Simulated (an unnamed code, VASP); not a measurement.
# Cross-check of AgC between VASP and the unnamed code

Aim: how closely do two programs agree when they are given the same cell, functional and k mesh? The cell is generated by rule, not measured, and may not be a known phase. Of the first pair: The cell is taken from a series of runs on this material, whose earlier steps may have relaxed, scaled, displaced or heated it; both programs get it as it stands.

Main program and level: unnamed code; plane waves, with VASP 6.6.1 beside it; LDA.

## 1. The starting structure

It takes space group Cmmm (No. 65, orthorhombic). The conventional cell has a = 5.678 Å, b = 8.402 Å, c = 4.242 Å, α = 90.00°, β = 90.00°, γ = 90.00°. Nearest to Ag lie 4 C at 2.12 to 2.23 Å. Nearest to Ag lie 4 C at 2.10 to 2.25 Å. C has 4 Ag at 2.10 to 2.12 Å nearest. Nearest to C lie 1 C at 1.33 Å and 4 Ag at 2.23 to 2.25 Å. Farther neighbours are not listed.

## 2. The unnamed code: relaxation of cell and atoms, LDA, pair 1

The unnamed code runs on its default PAW (the set named soft_2) files.

The relaxed volume is the usual yardstick between codes: in a stiff, nearly cubic crystal its relative difference is about their pressure difference at one cell divided by the bulk modulus.

input.yaml reads:

```yaml
crystal:
  lattice:
    - [2.839095285, -4.2010117921, 0.0]
    - [2.839095285, 4.2010117921, 0.0]
    - [0.0, 0.0, 4.2424849379]
  atoms:
    - { symbol: Ag, position: [0.0, 0.5, 0.0] }
    - { symbol: Ag, position: [0.2510286852, 0.2510286852, 0.5] }
    - { symbol: Ag, position: [0.5, 0.0, 0.0] }
    - { symbol: Ag, position: [0.7489713148, 0.7489713148, 0.5] }
    - { symbol: C, position: [0.0, 0.5, 0.5] }
    - { symbol: C, position: [0.1169513342, 0.1169513342, 0.0] }
    - { symbol: C, position: [0.5, 0.0, 0.5] }
    - { symbol: C, position: [0.8830486658, 0.8830486658, 0.0] }
kpoints:
  mp_grid: { grid: [8, 8, 8] }
hamiltonian:
  xc: lda
scf:
  occupations: { method: methfessel_paxton, width: 0.15 }
output:
  forces: true
  stress: true
  eigenvalues: true
relax:
  adjacent_minimum: "off"
  f_tol: 0.001
  max_steps: 60
  cell: { stress_tol: 0.01 }
```

Command:

```console
> dft run input.yaml --threads 4 --pin off --max-ram 7168MiB --backend cpu --events-out ev --progress --plain --runs-dir out
```

Numbers of over 12 decimals in the logs are rounded to 6 here.

Log:

```text
Engine: dft, aarch64-unknown-linux-gnu
Pseudopotentials: kind: paw
Pseudopotential: Ag, paw, valence charge 19, recommended cutoff 420 eV (normal), Ag.paw
Pseudopotential: C, paw, valence charge 4, recommended cutoff 420 eV (normal), C.paw
Functional definition: SPW92
  exchange = slater_x
  correlation = pw_c
Crystal: 8 atoms, lattice volume = 101.201 Å³
Basis set: ecut = 420 eV, 1989 PW (Γ)
Bands: 56, of which v1, the nominal top of the filled ones, is band 46 counted from 1 (45 counted from 0)
Symmetry: 8 space group operations
Space group: Cmmm (ITA 65), of the structure as read, at distance tolerance 4.7e-5 Å
k-points: 105 of 512
Non-local potential: Ag, projectors of the file, l = 0: 3, l = 1: 2, l = 2: 2, l = 3: 1
Non-local potential: C, projectors of the file, l = 0: 2, l = 1: 2, l = 2: 1
PAW form: soft (Blöchl's): semilocal exchange-correlation on the pseudo side does not see the compensation charge
PAW frozen core: Ag, regenerated for the run's functional, and the local potential with it (the file was generated under x = pbe(κ = 0.804, μ = 0.219515), c = pbe(β = 0.066725))
PAW frozen core: C, regenerated for the run's functional, and the local potential with it (the file was generated under x = pbe(κ = 0.804, μ = 0.219515), c = pbe(β = 0.066725))
PAW one-centre angular grid: Ag, 590 points (default); XC on 64 Gauss nodes
PAW one-centre angular grid: C, 110 points (default); XC on 64 Gauss nodes
Initial density: superposition of atomic densities (neutral atoms: chi_scale 0, normalization atom), corrected by the library's trained network
Initial wavefunctions: pseudopotential atomic-orbital guess
Functional: x = slater, c = lda
SCF iter   1: F=—  HF=-30790.848399 eV  |F-HF|=—  |Δ(HF+E_count)|=         —  Δρ=2.25e-2  dr2=6.65e-1  ethr=1.77e-3  ⟨swp⟩=5.7  Hψ=19417  notcnv=0  defer=2
preconditioner: auto → LDOS  [metal: Δε(μ)=0.020 eV  Ē_g=9.551 eV  σ=0.150 eV  W_gap=0.11  n_scr=34 (ndim 8)  ℏωp=28.6 eV  f_vac=0.018  D(μ)=2.82/eV (n_scr^D=22)  β→1.0]
SCF iter   2: F=—  HF=-30790.766480 eV  |F-HF|=—  |Δ(HF+E_count)|=   8.19e-2  S|Δr|=    0.00e0  Δρ=1.52e-2  dr2=1.70e-1  ethr=7.23e-4  ⟨swp⟩=2.0  Hψ=10507  notcnv=0  defer=202
SCF iter   3: F=—  HF=-30790.714617 eV  |F-HF|=—  |Δ(HF+E_count)|=   5.19e-2  S|Δr|=    0.00e0  Δρ=4.70e-3  dr2=2.08e-2  ethr=1.85e-4  ⟨swp⟩=2.0  Hψ=10895  notcnv=0  defer=202
SCF iter   4: F=—  HF=-30790.709542 eV  |F-HF|=—  |Δ(HF+E_count)|=   5.07e-3  S|Δr|=    0.00e0  Δρ=9.24e-4  dr2=1.06e-3  ethr=2.26e-5  ⟨swp⟩=2.2  Hψ=8534  notcnv=0  defer=202
SCF iter   5: F=—  HF=-30790.709322 eV  |F-HF|=—  |Δ(HF+E_count)|=   2.20e-4  S|Δr|=    0.00e0  Δρ=2.05e-4  dr2=6.14e-5  ethr=1.16e-6  ⟨swp⟩=2.0  Hψ=8487  notcnv=0  defer=202
SCF iter   6: F=—  HF=-30790.709300 eV  |F-HF|=—  |Δ(HF+E_count)|=   2.24e-5  S|Δr|=    0.00e0  Δρ=5.66e-5  dr2=3.14e-6  ethr=6.67e-8  ⟨swp⟩=2.0  Hψ=8625  notcnv=0  defer=201
SCF iter   7: F=-30790.709299 eV  HF=-30790.709299 eV  |F-HF|=2.03e-9  |Δ(HF+E_count)|=   5.04e-7  S|Δr|=    0.00e0  Δρ=1.36e-5  dr2=9.74e-8  ethr=1.09e-10  ⟨swp⟩=9.3  Hψ=28282  notcnv=0
SCF 1 converged in 7 iterations: F = -30790.709299 eV  dr2 = 9.74e-8
  greatest PAW one-centre occupation: 1.003 electrons in one spin orbital (limit 2), on the Ag atom at site 2 (counted from 0), in its partial waves of l = 0
relax step   1: F+E_penalty+E_count = -30790.70929949 eV  Δ(F+E_penalty+E_count) = +0.000e0 eV  max|allowed force component| = 3.933e-4 eV/Å  Δτ_max = 0.0000 Å  P = +0.002 GPa  Ω = 101.201 Å³  (7 SCF iters, dr2 threshold 1.00e-7 eV, accepted)
[...]
relax step   2: F+E_penalty+E_count = -30790.70928537 eV  Δ(F+E_penalty+E_count) = +1.412e-5 eV  max|allowed force component| = 2.963e-4 eV/Å  Δτ_max = 0.0001 Å  P = -0.003 GPa  Ω = 101.211 Å³  energy of the carried Pulay correction = -1.492e-5 eV  (4 SCF iters, dr2 threshold 4.62e-10 eV, accepted)
[...]
relax step   3: F+E_penalty+E_count = -30790.70929472 eV  Δ(F+E_penalty+E_count) = -9.350e-6 eV  max|allowed force component| = 2.961e-4 eV/Å  Δτ_max = 0.0000 Å  P = -0.003 GPa  Ω = 101.211 Å³  stress off target by 6.40e-3 GPa  SCF on the basis re-selected at this cell (its energy is not comparable with the rows above)  (5 SCF iters)
basis re-selected at this cell: Δ(F+E_penalty+E_count) = -9.350e-6 eV, ΔP = +0.000 GPa vs the last step (what re-selecting the basis moved, of the pressure what is left beyond the Pulay correction that the steps carried, after the strain that the cell walked since its last selection, with what the two solves' SCF thresholds leave and, on support functions, any second-order correction that the steps lacked; it is no m [...]
SCF converged after 5 iterations
Stability not checked: this state was not tested for a lower state beside it, because cold or Methfessel-Paxton smearing, or corrected tetrahedra, fill the levels in a way that the test cannot read (fill_not_monotonic; see scf.lower_state_search)
Free energy (F): -30790.709295 eV
Harris-Foulkes:  -30790.709295 eV  (|F-HF|=0.00e0)
Internal energy: -30790.713643 eV  (E = F + TS)
E sigma→0 (E₀):  -30790.710382 eV
Entropy (-TS):   0.004348 eV (0.544 meV/atom)
Fermi energy:    14.307866 eV
--- Per-component energies (eV) ---
  E_band       = -1133.843023
  E_kinetic    = 2446.297841
  E_local      = -10608.238477  (includes V_loc(G=0)·N_el)
  E_nonlocal   = 453.155381
  E_hartree    = 4705.382075
  E_xc         = -922.389012
  E_vxc        = -1171.522463  (∫ρ·V_xc dr)
  E_paw        = -15436.443430  (= ΣΔE_a)
  E_vpaw       = -1664.300523  (= ΣTr[D̂ρ^β])
  E_aug_tail   = 0.001037  (compensation charges beyond the density's cutoff)
  E_ewald      = -11431.629617
  E_core_change = 3.150560  (= ΣΔE_core)
  E_smearing   = 0.004348  (= −TS)
  E_closure    = 0.000000  (closes the sum)
  Σ components = -30790.709295   (vs F -30790.709295, Δ=0.00e0)
--- Forces (eV/Å), atoms counted from 1 ---
  atom   1  Ag     0.00000000     0.00000000     0.00000000
  atom   2  Ag     0.00029611     0.00000000     0.00000000
  atom   3  Ag     0.00000000    -0.00000000     0.00000000
  atom   4  Ag    -0.00029611     0.00000000     0.00000000
  atom   5  C      0.00000000     0.00000000     0.00000000
  atom   6  C     -0.00021630     0.00000000     0.00000000
  atom   7  C      0.00000000     0.00000000     0.00000000
  atom   8  C      0.00021630     0.00000000     0.00000000
  max |Σ_I F_I| component: 5.42e-20 eV/Å
--- Stress (GPa, compression-positive) ---
        0.003465       0.000000       0.000000
        0.000000      -0.006173       0.000000
        0.000000       0.000000      -0.006404
  P = ⅓ Tr σ = -0.0030 GPa (-0.030 kbar)
--- Band table (eV; the first three rows and the last of 105) ---
  k-point 0: bands = [... 42 lower, 12.0788, 12.9710, 13.0328, 14.0014, 14.1456, 15.6415, 15.9065, 16.2401, ... 6 higher]
  k-point 1: bands = [... 42 lower, 12.2215, 12.7632, 13.1469, 14.0625, 14.4414, 15.1276, 15.8836, 16.3746, ... 6 higher]
  k-point 2: bands = [... 42 lower, 12.4422, 12.5828, 13.4629, 14.1715, 14.5419, 14.7018, 16.1374, 16.3470, ... 6 higher]
  k-point 104: bands = [... 42 lower, 11.4908, 12.5210, 13.9139, 14.9204, 15.8641, 15.9913, 15.9970, 16.3007, ... 6 higher]
--- Relaxed structure (2 steps of the walk, 2 accepted, 1 SCFs on fresh bases) ---
  F+E_penalty+E_count = -30790.70929472 eV   max|allowed force component| = 2.961e-4 eV/Å   (the final SCF, on the basis selected at the relaxed cell)
  cell:  # Å, volume = 101.2108 Å³
    - [2.839447, -4.200950, 0.0]
    - [2.839447, 4.200950, 0.0]
    - [0.0, 0.0, 4.242441]
  atoms:
    - { symbol: Ag, position: [0.0, 0.5, 0.0] }
    - { symbol: Ag, position: [0.251015, 0.251015, 0.5] }
    - { symbol: Ag, position: [0.5, 0.0, 0.0] }
    - { symbol: Ag, position: [0.748985, 0.748985, 0.5] }
    - { symbol: C, position: [0.0, 0.5, 0.5] }
    - { symbol: C, position: [0.116937, 0.116937, 0.0] }
    - { symbol: C, position: [0.5, 0.0, 0.5] }
    - { symbol: C, position: [0.883063, 0.883063, 0.0] }
```

Elapsed: 25 s, on 4 threads of Arm Neoverse V2, shared host.

Reading the cycles: dr2 is the Hartree energy of the density residual (eV), the measure of convergence; HF is the Harris–Foulkes estimate of the energy, which meets the free energy F at convergence.

(Continued in part 2 of 2.)

[Lines on the potential files, build, host, timing and source positions are cut from VASP's logs without a mark.]

[Logs are printed without paths, hosts, clocks, repeated set-up lines and the standing remarks that a program may print on its own settings, such as how far it seeks lower states.]

[Hosts, paths, dates, database ids (printed as entryN), source tags and the programs' standing remarks are cut or masked in the printed files.]

[VASP runs that did not converge can be left out without a line of their own.]
